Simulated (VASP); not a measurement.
All values below come from PBE GGA, VASP's PBE PAW potentials (set 64) (plane waves; VASP 6.6.1).

Input for VASP

POSCAR:
```
Co
1.0
  1.2550000000  -2.1737240000   0.0000000000
  1.2550000000   2.1737240000   0.0000000000
  0.0000000000   0.0000000000   4.0700000000
Co
2
Cartesian
  1.3750000000   0.7745761159   1.0175000000
  1.2550000000  -0.7245761158   3.0525000000
```

KPOINTS:
```
Regular mesh
0
Gamma
 13 13 7
0 0 0
```

### INCAR
```
ALGO = Normal
EDIFF = 1E-6
EDIFFG = -0.01
ENCUT = 400
GGA = PE
IBRION = 2
ISIF = 2
ISMEAR = 1
ISPIN = 2
LASPH = .True.
LCHARG = .False.
LMAXMIX = 4
LORBIT = 10
LREAL = .False.
LWAVE = .False.
MAGMOM = 1.8 1.8
NELM = 100
NSW = 40
PREC = Accurate
SIGMA = 0.1
SYSTEM = Co
```

POTCAR, in this order: Co (PBE.64 set). Program: vasp_std.

Output

### OUTCAR
```
 ion  position               nearest neighbor table
   1  0.370  0.726  0.250-   2 2.43   2 2.43   2 2.53   2 2.53   2 2.55   2 2.55
   2  0.667  0.333  0.750-   1 2.43   1 2.43   1 2.53   1 2.53   1 2.55   1 2.55
  LATTYP: Found a hexagonal cell.
 ALAT       =     2.5100002048
 C/A-ratio  =     1.6215138119
 Subroutine PRICEL returns:
 Original cell was already a primitive cell.
 Subroutine GETGRP returns: Found  4 space group operations
The static configuration has the point symmetry C_1 .
 The point group associated with its full space group is C_2h.
The dynamic configuration has the point symmetry C_1 .
The overall configuration has the point symmetry C_1 .
 Subroutine INISYM returns: Found  4 space group operations
 Subroutine IBZKPT returns following result:
 Found    340 irreducible k-points:

 Following reciprocal coordinates:
            Coordinates               Weight
  0.000000  0.000000  0.000000      1.000000
  0.076923  0.000000  0.000000      2.000000
  0.000000  0.076923  0.000000      2.000000
 -0.076923  0.076923  0.000000      2.000000
  0.153846  0.000000  0.000000      2.000000
  0.000000  0.153846  0.000000      2.000000
 -0.153846  0.153846  0.000000      2.000000
  0.230769  0.000000  0.000000      2.000000
  0.000000  0.230769  0.000000      2.000000
 -0.230769  0.230769  0.000000      2.000000
  0.307692  0.000000  0.000000      2.000000
  0.000000  0.307692  0.000000      2.000000
 -0.307692  0.307692  0.000000      2.000000
  0.384615  0.000000  0.000000      2.000000
  0.000000  0.384615  0.000000      2.000000
 -0.384615  0.384615  0.000000      2.000000
  0.461538  0.000000  0.000000      2.000000
  0.000000  0.461538  0.000000      2.000000
 -0.461538  0.461538  0.000000      2.000000
  0.076923  0.076923  0.000000      2.000000
 -0.076923  0.153846  0.000000      2.000000
...
```

### OSZICAR
```
       N       E                     dE             d eps       ncg     rms          rms(c)
DAV:   1     0.706526139552E+02    0.70653E+02   -0.70768E+03 20752   0.131E+03
DAV:   2    -0.142826983811E+02   -0.84935E+02   -0.78576E+02 20449   0.238E+02
DAV:   3    -0.161167535110E+02   -0.18341E+01   -0.17892E+01 24551   0.492E+01
DAV:   4    -0.161455982200E+02   -0.28845E-01   -0.28839E-01 29242   0.465E+00
DAV:   5    -0.161458045240E+02   -0.20630E-03   -0.20630E-03 25297   0.369E-01    0.146E+01
DAV:   6    -0.145185596529E+02    0.16272E+01   -0.14077E+01 22080   0.754E+01    0.716E+00
DAV:   7    -0.140806941316E+02    0.43787E+00   -0.19607E+00 22542   0.274E+01    0.379E+00
DAV:   8    -0.140614034730E+02    0.19291E-01   -0.20048E-02 28007   0.168E+00    0.173E+00
DAV:   9    -0.140463399662E+02    0.15064E-01   -0.64772E-03 28539   0.144E+00    0.471E-01
DAV:  10    -0.140459686344E+02    0.37133E-03   -0.14495E-03 27223   0.518E-01    0.373E-02
DAV:  11    -0.140459588454E+02    0.97890E-05   -0.38758E-05 23498   0.784E-02    0.321E-02
DAV:  12    -0.140459572459E+02    0.15995E-05   -0.37394E-06 24981   0.282E-02    0.145E-02
DAV:  13    -0.140459574611E+02   -0.21527E-06   -0.15078E-06 14281   0.191E-02
   1 F= -.14045957E+02 E0= -.14045714E+02  d E =-.140460E+02  mag=     3.2444
       N       E                     dE             d eps       ncg     rms          rms(c)
DAV:   1    -0.140483382324E+02   -0.23810E-02   -0.15097E+00 20421   0.867E+00    0.564E-01
DAV:   2    -0.140531451754E+02   -0.48069E-02   -0.22572E-02 25432   0.183E+00    0.280E-01
DAV:   3    -0.140536364193E+02   -0.49124E-03   -0.74454E-04 25900   0.275E-01    0.731E-02
DAV:   4    -0.140534783364E+02    0.15808E-03   -0.19403E-04 22367   0.105E-01    0.416E-02
DAV:   5    -0.140534763888E+02    0.19476E-05   -0.48800E-05 25743   0.541E-02    0.122E-02
DAV:   6    -0.140534747424E+02    0.16465E-05   -0.36994E-06 21702   0.164E-02    0.472E-03
DAV:   7    -0.140534746828E+02    0.59540E-07   -0.38557E-07 11285   0.604E-03
   2 F= -.14053475E+02 E0= -.14053289E+02  d E =-.751722E-02  mag=     3.2436
       N       E                     dE             d eps       ncg     rms          rms(c)
DAV:   1    -0.140218286653E+02    0.31646E-01   -0.12188E+01 20456   0.251E+01    0.161E+00
DAV:   2    -0.140621445333E+02   -0.40316E-01   -0.20044E-01 26246   0.527E+00    0.862E-01
DAV:   3    -0.140656495195E+02   -0.35050E-02   -0.75938E-03 29595   0.105E+00    0.229E-01
DAV:   4    -0.140645571947E+02    0.10923E-02   -0.81330E-04 22361   0.227E-01    0.132E-01
DAV:   5    -0.140642527998E+02    0.30439E-03   -0.84792E-04 23076   0.211E-01    0.421E-02
DAV:   6    -0.140642497434E+02    0.30564E-05   -0.35318E-05 22976   0.578E-02    0.132E-02
DAV:   7    -0.140642499617E+02   -0.21827E-06   -0.28765E-06 23313   0.192E-02
   3 F= -.14064250E+02 E0= -.14063995E+02  d E =-.182925E-01  mag=     3.2426
       N       E                     dE             d eps       ncg     rms          rms(c)
DAV:   1    -0.140626341027E+02    0.16156E-02   -0.59960E-01 20442   0.545E+00    0.354E-01
DAV:   2    -0.140645339130E+02   -0.18998E-02   -0.87185E-03 25074   0.113E+00    0.173E-01
DAV:   3    -0.140647363420E+02   -0.20243E-03   -0.27815E-04 24279   0.150E-01    0.449E-02
DAV:   4    -0.140646697538E+02    0.66588E-04   -0.11293E-04 22402   0.797E-02    0.248E-02
DAV:   5    -0.140646735894E+02   -0.38355E-05   -0.10925E-05 24577   0.298E-02    0.726E-03
DAV:   6    -0.140646729356E+02    0.65372E-06   -0.80122E-07 13302   0.852E-03
   4 F= -.14064673E+02 E0= -.14064403E+02  d E =-.187155E-01  mag=     3.2425
```

File OUTCAR:
```
------------------------ aborting loop because EDIFF is reached ----------------------------------------
  FORCE on cell =-STRESS in cart. coord.  units (eV):
  Direction    XX          YY          ZZ          XY          YZ          ZX
  --------------------------------------------------------------------------------------
  Total       -0.7458487     -0.7360566     -0.8867833      0.0100753      0.0000000      0.0000000
  in kB      -53.8131957    -53.1066943    -63.9816709      0.7269377      0.0000000      0.0000000
  external PRESSURE =     -56.9671870 kB  Pullay stress =       0.0000000 kB
  volume of cell :       22.21
      direct lattice vectors                 reciprocal lattice vectors
     1.255000000 -2.173724000  0.000000000     0.398406375 -0.230020003  0.000000000
     1.255000000  2.173724000  0.000000000     0.398406375  0.230020003  0.000000000
     0.000000000  0.000000000  4.070000000     0.000000000  0.000000000  0.245700246
 POSITION                                       TOTAL-FORCE (eV/Angst)
 -----------------------------------------------------------------------------------
      1.31687      0.74854      1.01750        -0.007174      0.004270      0.000000
      1.31313     -0.69854      3.05250         0.007174     -0.004270      0.000000
 -----------------------------------------------------------------------------------
    total drift:                               -0.000013      0.000012      0.000000
  FREE ENERGIE OF THE ION-ELECTRON SYSTEM (eV)
  ---------------------------------------------------
  free  energy   TOTEN  =       -14.0646729356 eV

  energy  without entropy=      -14.0638638228  energy(sigma->0) =      -14.06440323

 total charge

# of ion       s       p       d       tot
------------------------------------------
    1        0.480   0.503   7.243   8.225
    2        0.480   0.503   7.243   8.225
--------------------------------------------------
tot          0.959   1.005  14.486  16.451

 magnetization (x)

# of ion       s       p       d       tot
------------------------------------------
    1       -0.015  -0.056   1.718   1.647
    2       -0.015  -0.056   1.718   1.647
--------------------------------------------------
tot         -0.030  -0.112   3.435   3.294

 reached required accuracy - stopping structural energy minimisation
```
(Selected blocks of OUTCAR.)

### CONTCAR
```
Co
   1.00000000000000
     1.2549999999999999   -2.1737240000000000    0.0000000000000000
     1.2549999999999999    2.1737240000000000    0.0000000000000000
     0.0000000000000000    0.0000000000000000    4.0700000000000003
  Co
     2
Direct
     0.3524713789953811    0.6968288573393473    0.2500000000000000
     0.6838363858046190    0.3624809077606563    0.7500000000000000
```

The compound is Co in the hcp structure. In the starting cell atoms are displaced from their ideal sites. This run relaxes the ions in a fixed cell. Symmetry was kept, so distortions that lower it aren't found.
